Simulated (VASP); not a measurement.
# TaNbO6 (Fm-3m) in VASP: notebook

Runs on TaNbO6. Level: PBEsol. Tasks: single point.

Everything below comes from runs of VASP 6.6.1. Logs are shortened: lines on timing, memory, paths and dates and some standing lists are left out, and cuts for length are marked.

## (1) The cell of the first run

Symmetry: Fm-3m, No. 225, cubic system. Conventional cell: a = 7.842 Å, b = 7.842 Å, c = 7.842 Å, α = 90.00°, β = 90.00°, γ = 90.00°. Within 2.6 Å of Ta (site symmetry m-3m) lie 6 O at 1.96 Å. Nb (site symmetry m-3m) has 6 O at 1.96 Å within 2.6 Å. Within 2.6 Å of O (site symmetry 4mm) lie 1 Nb at 1.96 Å and 1 Ta at 1.96 Å.

## (2) Single point, PBEsol

INCAR reads:

```
  PREC = Accurate
  ENCUT = 600
  EDIFF = 1E-6
  ISMEAR = -1
  SIGMA = 0.02
  LREAL = F
  LASPH = T
  NELM = 120
  ALGO = Normal
  ISIF = 2
  LWAVE = F
  LCHARG = F
  GGA = PS
  NBANDS = 40
  GGA_COMPAT = F
```

KPOINTS reads:

```
regular mesh
0
Gamma
  9 9 9
```

POSCAR reads:

```
TaNbO6
1.0
    0.0000000000      3.9209882722      3.9209882722
    3.9209882722      0.0000000000      3.9209882722
    3.9209882722      3.9209882722      0.0000000000
Ta Nb O
1 1 6
Direct
    0.5000000000      0.5000000000      0.5000000000
    0.0000000000      0.0000000000      0.0000000000
    0.7501990189      0.2498009811      0.2498009811
    0.2498009811      0.7501990189      0.7501990189
    0.2498009811      0.7501990189      0.2498009811
    0.7501990189      0.2498009811      0.7501990189
    0.2498009811      0.2498009811      0.7501990189
    0.7501990189      0.7501990189      0.2498009811
```

Potentials or basis: VASP PAW PBE potentials, release 64 (Ta_pv, Nb_sv, O).

Started as:

```sh
$ cat potpaw_PBE.64/Ta_pv/POTCAR potpaw_PBE.64/Nb_sv/POTCAR potpaw_PBE.64/O/POTCAR > POTCAR
$ mpirun -np 1 vasp_std > vasp.out
```

OUTCAR:

```text
PREC = Accurate
   ENCUT = 600
   EDIFF = 1E-6
   ISMEAR = -1
   LREAL = F
   LASPH = T
   NELM = 120
   ISIF = 2
   GGA = PS

 ion  position               nearest neighbor table
   1  0.500  0.500  0.500-   3 1.96   4 1.96   5 1.96   6 1.96   7 1.96   8 1.96
   2  0.000  0.000  0.000-   3 1.96   4 1.96   5 1.96   6 1.96   7 1.96   8 1.96
   3  0.750  0.250  0.250-   2 1.96   1 1.96
   4  0.250  0.750  0.750-   2 1.96   1 1.96
   5  0.250  0.750  0.250-   2 1.96   1 1.96
   6  0.750  0.250  0.750-   2 1.96   1 1.96
   7  0.250  0.250  0.750-   2 1.96   1 1.96
   8  0.750  0.750  0.250-   2 1.96   1 1.96

  LATTYP: Found a face centered cubic cell.
 ALAT       =     7.8419765444

  Lattice vectors:

 A1 = (   0.0000000000,   3.9209882722,   3.9209882722)
 A2 = (   3.9209882722,   0.0000000000,   3.9209882722)
 A3 = (   3.9209882722,   3.9209882722,   0.0000000000)

Analysis of symmetry for initial positions (statically):
=====================================================================
 Subroutine PRICEL returns:
 Original cell was already a primitive cell.

 Routine SETGRP: Setting up the symmetry group for a
 face centered cubic supercell.

 Subroutine GETGRP returns: Found 48 space group operations
 (whereof 48 operations were pure point group operations)
 out of a pool of 48 trial point group operations.

The static configuration has the point symmetry O_h .

Analysis of symmetry for dynamics (positions and initial velocities):
=====================================================================
 Subroutine PRICEL returns:
 Original cell was already a primitive cell.

 Routine SETGRP: Setting up the symmetry group for a
 face centered cubic supercell.

 Subroutine GETGRP returns: Found 48 space group operations
 (whereof 48 operations were pure point group operations)
 out of a pool of 48 trial point group operations.

The dynamic configuration has the point symmetry O_h .

 Subroutine INISYM returns: Found 48 space group operations
 (whereof 48 operations are pure point group operations),
 and found     1 'primitive' translations

----------------------------------------------------------------------------------------

                                     Primitive cell

  volume of cell :     120.5637

  direct lattice vectors                    reciprocal lattice vectors
     0.000000000  3.920988272  3.920988272    -0.127518872  0.127518872  0.127518872
     3.920988272  0.000000000  3.920988272     0.127518872 -0.127518872  0.127518872
     3.920988272  3.920988272  0.000000000     0.127518872  0.127518872 -0.127518872

  length of vectors
     5.545114792  5.545114792  5.545114792     0.220869165  0.220869165  0.220869165

  position of ions in fractional coordinates (direct lattice)
     0.500000000  0.500000000  0.500000000
     0.000000000  0.000000000  0.000000000
     0.750199019  0.249800981  0.249800981
     0.249800981  0.750199019  0.750199019
     0.249800981  0.750199019  0.249800981
     0.750199019  0.249800981  0.750199019
     0.249800981  0.249800981  0.750199019
     0.750199019  0.750199019  0.249800981

  ion indices of the primitive-cell ions
   primitive index   ion index
                 1           1
                 2           2
                 3           3
                 4           4
                 5           5
                 6           6
                 7           7
                 8           8

----------------------------------------------------------------------------------------

 KPOINTS: regular mesh

Automatic generation of k-mesh.
 Grid dimensions read from file:
 generate k-points for:    9    9    9

 Generating k-lattice:

  Cartesian coordinates                     Fractional coordinates (reciprocal lattice)
    -0.014168764  0.014168764  0.014168764     0.111111111  0.000000000  0.000000000
     0.014168764 -0.014168764  0.014168764     0.000000000  0.111111111  0.000000000
     0.014168764  0.014168764 -0.014168764     0.000000000  0.000000000  0.111111111

  Length of vectors
     0.024541018  0.024541018  0.024541018

  Shift w.r.t. Gamma in fractional coordinates (k-lattice)
     0.000000000  0.000000000  0.000000000

 Subroutine IBZKPT returns following result:
 ===========================================

 Found     35 irreducible k-points:

 Following reciprocal coordinates:
            Coordinates               Weight
  0.000000  0.000000  0.000000      1.000000
  0.111111  0.000000  0.000000      8.000000
  0.222222  0.000000  0.000000      8.000000
  0.333333  0.000000  0.000000      8.000000
  0.444444  0.000000  0.000000      8.000000
  0.111111  0.111111  0.000000      6.000000
[... 16 lines left out ...]
 -0.333333  0.333333  0.000000     12.000000
  0.444444  0.444444  0.000000      6.000000
 [... further k-points ...]
   k-points           NKPTS =     35   k-points in BZ     NKDIM =     35   number of bands    NBANDS=     40
   number of dos      NEDOS =    301   number of ions     NIONS =      8
   total plane-waves  NPLWV = 110592
   dimension x,y,z NGX =    48 NGY =   48 NGZ =   48
   dimension x,y,z NGXF=    96 NGYF=   96 NGZF=   96
   ions per type =               1   1   6
   NGX,Y,Z   is equivalent  to a cutoff of  14.39, 14.39, 14.39 a.u.
   NGXF,Y,Z  is equivalent  to a cutoff of  28.78, 28.78, 28.78 a.u.
 SYSTEM =  unknown system
   PREC   = accura    normal or accurate (medium, high low for compatibility)
   ISTART =      0    job   : 0-new  1-cont  2-samecut
   ICHARG =      2    charge: 1-file 2-atom 10-const
   ISPIN  =      1    spin polarized calculation?
   LNONCOLLINEAR =      F non collinear calculations
   LSORBIT =      F    spin-orbit coupling
   LASPH  =      T    aspherical Exc in radial PAW
   ENCUT  =  600.0 eV  44.10 Ry    6.64 a.u.  11.07 11.07 11.07*2*pi/ulx,y,z
   NELM   =    120;   NELMIN=  2; NELMDL= -5     # of ELM steps
   EDIFF  = 0.1E-05   stopping-criterion for ELM
   LREAL  =      F    real-space projection
   EDIFFG = 0.1E-04   stopping-criterion for IOM
   NSW    =      0    number of steps for IOM
   IBRION =     -1    ionic relax: 0-MD 1-quasi-New 2-CG
   NFREE  =      0    steps in history (QN), initial steepest desc. (CG)
   ISIF   =      2    stress and relaxation
   ISYM   =      2    0-nonsym 1-usesym 2-fastsym
   POTIM  = 0.5000    time-step for ionic-motion
   TEBEG  =    0.0;   TEEND  =   0.0 temperature during run
   PSTRESS=    0.0 pullay stress
   NELECT =      60.0000    total number of electrons
   NUPDOWN=      -1.0000    fix difference up-down
   EMIN   =  10.00;   EMAX   =-10.00  energy-range for DOS
   EFERMI =   0.00;   METHOD = LEGACY
   ISMEAR =    -1;   SIGMA  =   0.02  broadening in eV -4-tet -1-fermi 0-gaus
   EFERMI_NEDOS =   21; number of points for ismear=-14 and -15
   IALGO  =     38    algorithm
   IMIX   =      4    mixing-type and parameters
     AMIX     =   0.40;   BMIX     =  1.00
     AMIX_MAG =   1.60;   BMIX_MAG =  1.00
  volume/ion in A,a.u.               =      15.07       101.70
  Fermi-wavevector in a.u.,A,eV,Ry     =   1.297338  2.451613 22.899763  1.683085
  Thomas-Fermi vector in A             =   2.428737
   LORBIT       =      0    0 simple, 1 ext, 2 COOP (PROOUT), +10 PAW based schemes
   GGA     = PS    functional components
   LHFCALC =     F    Hartree Fock is set to
   AEXX    =    0.0000 exact exchange contribution
   IVDW    =     0    specifies the selected vdW correction
   LEPSILON=     F    determine dielectric tensor
   LRPA    =     F    only Hartree local field effects (RPA)
 non-spin polarized calculation
  energy-cutoff  :      600.00
  volume of cell :      120.56
 maximum number of plane-waves:      4044
 NGX is ok and might be reduce to    48
   NGX = 23   NGY = 23   NGZ = 23

 number of electron      60.0000009 magnetization

 Free energy of the ion-electron system (eV)
  ---------------------------------------------------
  ext. energy  EPLUGINS =         0.00000000
  ---------------------------------------------------
  free energy    TOTEN  =       -72.07438898 eV

  energy without entropy =      -72.06509163  energy(sigma->0) =      -72.06974030

 E-fermi :  -0.0777     XC(G=0):  -9.3896

 val. band max:       -0.0801091090   @ k =  -0.3333   0.4444   0.2222
 cond. band min:      -0.0686431808   @ k =  -0.2222   0.3333   0.1111
 fundamental gap:      0.0114659282
 Fermi energy:        -0.0777051783

 k-point     1 :       0.0000    0.0000    0.0000
  band No.  band energies     occupation
      1     -54.2329      2.00000
      2     -33.5930      2.00000
      3     -33.5930      2.00000
      4     -33.5930      2.00000
      5     -30.4682      2.00000
      6     -30.4682      2.00000
[... 32 lines left out ...]
     39       6.9387      0.00000
     40       6.9745      0.00000

 k-point     2 :       0.1111    0.0000    0.0000
  band No.  band energies     occupation
      1     -54.2329      2.00000
      2     -33.5930      2.00000
      3     -33.5929      2.00000
      4     -33.5929      2.00000
      5     -30.4687      2.00000
      6     -30.4685      2.00000
[... 32 lines left out ...]
     39       7.1538      0.00000
     40       7.1538      0.00000

 k-point     3 :       0.2222    0.0000    0.0000
  band No.  band energies     occupation
      1     -54.2329      2.00000
      2     -33.5929      2.00000
      3     -33.5927      2.00000
      4     -33.5927      2.00000
      5     -30.4699      2.00000
      6     -30.4693      2.00000
[... 32 lines left out ...]
     39       7.7319      0.00000
     40       7.7319      0.00000

 k-point     4 :       0.3333    0.0000    0.0000
  band No.  band energies     occupation
      1     -54.2329      2.00000
      2     -33.5928      2.00000
      3     -33.5924      2.00000
      4     -33.5924      2.00000
      5     -30.4712      2.00000
      6     -30.4701      2.00000
[... 32 lines left out ...]
     39       8.5202      0.00000
     40       8.5202      0.00000
[... 772 lines left out ...]
     39       8.1270      0.00000
     40       9.5341      0.00000

 k-point    23 :      -0.3333    0.3333    0.0000
  band No.  band energies     occupation
      1     -54.2329      2.00000
      2     -33.5936      2.00000
      3     -33.5929      2.00000
      4     -33.5926      2.00000
      5     -30.4709      2.00000
      6     -30.4702      2.00000
[... 32 lines left out ...]
     39       8.5230      0.00000
     40       9.6864      0.00000

 k-point    24 :       0.4444    0.4444    0.0000
  band No.  band energies     occupation
      1     -54.2329      2.00000
      2     -33.5937      2.00000
      3     -33.5934      2.00000
      4     -33.5934      2.00000
      5     -30.4689      2.00000
      6     -30.4684      2.00000
[... 32 lines left out ...]
     39       8.1005      0.00000
     40       9.2844      0.00000

 [... further k-points ...]
[... 5 lines left out ...]
  --------------------------------------------------------------------------------------
  -------------------------------------------------------------------------------------
  Total       -0.0466135     -0.0466135     -0.0466135     -0.0000000     -0.0000000      0.0000000
  in kB       -0.6194490     -0.6194490     -0.6194490     -0.0000000     -0.0000000      0.0000000
  external PRESSURE =      -0.6194490 kB  Pullay stress =       0.0000000 kB

 VOLUME and BASIS-vectors are now :
 -----------------------------------------------------------------------------
  energy-cutoff  :      600.00
  volume of cell :      120.56
      direct lattice vectors                 reciprocal lattice vectors
     0.000000000  3.920988272  3.920988272    -0.127518872  0.127518872  0.127518872
     3.920988272  0.000000000  3.920988272     0.127518872 -0.127518872  0.127518872
     3.920988272  3.920988272  0.000000000     0.127518872  0.127518872 -0.127518872

 POSITION                                       TOTAL-FORCE (eV/Angst)
 -----------------------------------------------------------------------------------
      3.92099      3.92099      3.92099        -0.000000      0.000000      0.000000
      0.00000      0.00000      0.00000        -0.000000      0.000000      0.000000
      1.95893      3.92099      3.92099        -0.085414      0.000000      0.000000
      5.88304      3.92099      3.92099         0.085414      0.000000      0.000000
      3.92099      1.95893      3.92099        -0.000000     -0.085414      0.000000
      3.92099      5.88304      3.92099        -0.000000      0.085414      0.000000
      3.92099      3.92099      1.95893        -0.000000      0.000000     -0.085414
      3.92099      3.92099      5.88304        -0.000000      0.000000      0.085414
 -----------------------------------------------------------------------------------
    total drift:                                0.000000     -0.000000      0.000000

  FREE ENERGIE OF THE ION-ELECTRON SYSTEM (eV)
  ---------------------------------------------------
  free  energy   TOTEN  =       -72.0743889769 eV

  energy  without entropy=      -72.0650916291  energy(sigma->0) =      -72.06974030
```

Wall time 7.7 min (1 thread of Oxide Virtual Turin-like, shared host); peak memory 0.4 GiB.

What came out:

* Free energy: -72.0744 eV
* Pressure: -0.1 GPa
* Largest force: 0.085 eV/Å
* Band gap on the k mesh: zero (bands 30 and 31 overlap by 0.52 eV)

Forces on the atoms (eV/Å):
```
Ta   0.000  0.000  0.000
Nb   0.000  0.000  0.000
O   -0.085  0.000  0.000
O    0.085  0.000  0.000
O    0.000 -0.085  0.000
O    0.000  0.085  0.000
O    0.000  0.000 -0.085
O    0.000  0.000  0.085
```

Caveat: the PAW data sets were made with another functional, which shifts forces and pressure a little; spin-orbit coupling is left out, which moves the levels of the heavy elements.

## (3) Single point, PBEsol

INCAR reads:

```
PREC = Accurate
ENCUT = 600
EDIFF = 1E-6
ISMEAR = -1
SIGMA = 0.02
LREAL = False
LASPH = True
NELM = 120
ALGO = Normal
ISIF = 2
LWAVE = False
LCHARG = False
GGA = PS
NBANDS = 40
GGA_COMPAT = False
```

KPOINTS reads:

```
regular mesh
0
Gamma
  10 10 10
```

POSCAR is that of step 2.

Potentials or basis: VASP PAW PBE potentials, release 64 (Ta_pv, Nb_sv, O).

Started as:

```sh
$ cat potpaw_PBE.64/Ta_pv/POTCAR potpaw_PBE.64/Nb_sv/POTCAR potpaw_PBE.64/O/POTCAR > POTCAR
$ mpirun -np 1 vasp_std > vasp.out
```

Wall time 9.2 min (1 thread of Oxide Virtual Turin-like, shared host); peak memory 0.45 GiB.

It converged, with:

| Quantity | Value |
| --- | --- |
| Free energy | -72.0765 eV |
| Pressure | -0.1 GPa |
| Largest force | 0.085 eV/Å |
| Band gap on the k mesh | zero (bands 30 and 31 overlap by 0.53 eV) |

Forces on the atoms (eV/Å):
```
Ta   0.000  0.000  0.000
Nb   0.000  0.000  0.000
O   -0.085  0.000  0.000
O    0.085  0.000  0.000
O    0.000 -0.085  0.000
O    0.000  0.085  0.000
O    0.000  0.000 -0.085
O    0.000  0.000  0.085
```

Levels at points of the mesh, in eV from the Fermi level:
```csv
k point,band 27,band 28,band 29,band 30,band 31,band 32,band 33,band 34
"(0.00, 0.00, 0.00)",-0.42,-0.42,0.36,0.36,0.36,2.65,2.65,2.65
"(0.50, 0.00, 0.00)",-0.41,-0.41,-0.41,-0.19,-0.17,4.44,4.64,4.64
"(0.50, 0.50, 0.00)",-1.18,-0.91,-0.48,-0.48,0.35,2.70,4.99,4.99
```

Caveat: the PAW data sets were made with another functional, which shifts forces and pressure a little; spin-orbit coupling is left out, which moves the levels of the heavy elements.
